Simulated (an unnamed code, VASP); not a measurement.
**One calculation of GeRh, two programs**

File INCAR:

```
PREC = Accurate
ENCUT = 500
EDIFF = 1E-6
ISMEAR = 0
SIGMA = 0.1
LREAL = False
LASPH = True
NELM = 120
ALGO = Normal
ISIF = 2
LWAVE = False
LCHARG = True
GGA = PE
LELF = True
LVHAR = True
NBANDS = 22
GGA_COMPAT = False
```

The input KPOINTS:

```
regular mesh
0
Gamma
  6 6 6
```

File POSCAR:

```
GeRh
1.0
    0.0000000000      2.6434111500      2.6434111500
    2.6434111500      0.0000000000      2.6434111500
    2.6434111500      2.6434111500      0.0000000000
Ge Rh
1 1
Direct
    0.0000000000      0.0000000000      0.0000000000
    0.5000000000      0.5000000000      0.5000000000
```

Input for the unnamed code:

```yaml
crystal:
  lattice:
    - [0.0, 2.64341115, 2.64341115]
    - [2.64341115, 0.0, 2.64341115]
    - [2.64341115, 2.64341115, 0.0]
  atoms:
    - { symbol: Ge, position: [0.0, 0.0, 0.0] }
    - { symbol: Rh, position: [0.5, 0.5, 0.5] }
basis:
  ecutwfc: 420
kpoints:
  mp_grid: { grid: [6, 6, 6] }
hamiltonian:
  xc: pbe
scf:
  occupations: { method: gaussian, width: 0.1 }
  lower_state_search: "off"
output:
  forces: true
  stress: true
  eigenvalues: true
```

Alike in both runs: task single point; functional PBE; k mesh 6 × 6 × 6; occupations gaussian, width 0.1 eV; no spin polarisation.

|  | VASP | unnamed code |
| --- | --- | --- |
| version | VASP 6.6.1 | unnamed code |
| potentials or method | VASP PAW PBE potentials, release 64 (Ge_d, Rh_pv), cutoff 500 eV | scalar-relativistic, plane waves, PAW |
| valence electrons in the cell | 29 | 31 |

```csv
,VASP,unnamed code,unnamed code less VASP
gap on the k mesh at the Fermi level (eV),none,none,-
pressure (GPa),-13.9,-13.9,-0.06
```

A gap of «none» marks a metal or a gap that the smearing closes. With one functional, cell and mesh, what is left measures potentials, basis and numerics. VASP's potentials hold 29 valence electrons a cell and the unnamed code's 31, so a difference there can come from the potentials and not from the codes.

Run times:

|  | unnamed code | VASP |
| --- | --- | --- |
| wall time | 0.97 s | not given |
| run on | 1 thread | 1 core |
| processor | Arm Neoverse V1 | Intel Xeon 6455B |
| launch command | `dft run input.yaml --threads 1 --pin off --max-ram 2048MiB --backend cpu --events-out ev --progress --plain --runs-dir out` | `mpirun -np 1 vasp_std > vasp.out` |

Each run was timed once on a shared host, so it is rough. A run may also have computed things that aren't shown. The unnamed code was a development build.
